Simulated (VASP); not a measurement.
## CaSi6: single point with r2SCAN

CaSi6:

```xyz
7
Lattice="5.0060 0.0207 0.0342 0.0207 4.9383 0.0499 0.0342 0.0499 4.9676" Properties=species:S:1:pos:R:3 pbc="T T T"
Ca    2.5883    2.5001    2.4476
Si    0.2059    0.0179    1.4974
Si    4.9436    4.9880    3.6207
Si    1.7167    4.9317    4.9842
Si    3.6741    4.8723    0.2707
Si    4.9719    1.4475    4.9849
Si    0.1099    3.5681    0.1919
```

The cell was built by a generator and needn't be a form met in nature.

```yaml
Program: VASP 6.6.1
Task: single point
Functional: r2SCAN
Potentials_or_basis: VASP PAW PBE potentials, release 64 (Ca_sv, Si)
Cutoff: 520 eV
k_mesh: 4 × 4 × 4, shifted
Occupations: fermi-dirac, width 0.0869 eV
Spin: no spin polarisation
Dipole_correction: no
Further_INCAR_settings: ALGO = Normal; EDIFF = 1e-07; NBANDS = 26
```

* Pressure: 56.8 GPa
* Largest force: 14.624 eV/Å
* Band gap on the k mesh: none (metal or under the smearing width)

Forces in eV/Å, atoms in the order of the input:
```
Ca   -0.043  -0.019  -0.073
Si    2.921   2.444   9.668
Si    0.500  -1.400  -7.708
Si    3.411   1.538  -2.319
Si  -11.864  -0.212   2.131
Si    2.531  11.920   0.224
Si    2.544 -14.272  -1.924
```

Stress tensor (GPa, compression positive):
```
62.03  1.35 -1.06
 1.35 51.76  4.71
-1.06  4.71 56.68
```

Levels at points of the mesh, in eV from the Fermi level:
```tsv
k point	band 15	band 16	band 17	band 18	band 19	band 20
(0.12, 0.00, 0.00)	-1.20	-0.86	-0.55	-0.09	0.50	0.70
```

Wall time 3 min on 1 thread of Intel(R) Xeon(R) 6975P-C (Granite Rapids) (shared host), peak memory 0.3 GiB.

Caveat: the pressure on the cell as given is tens of GPa; the PAW data sets were made with another functional, which shifts forces and pressure a little.
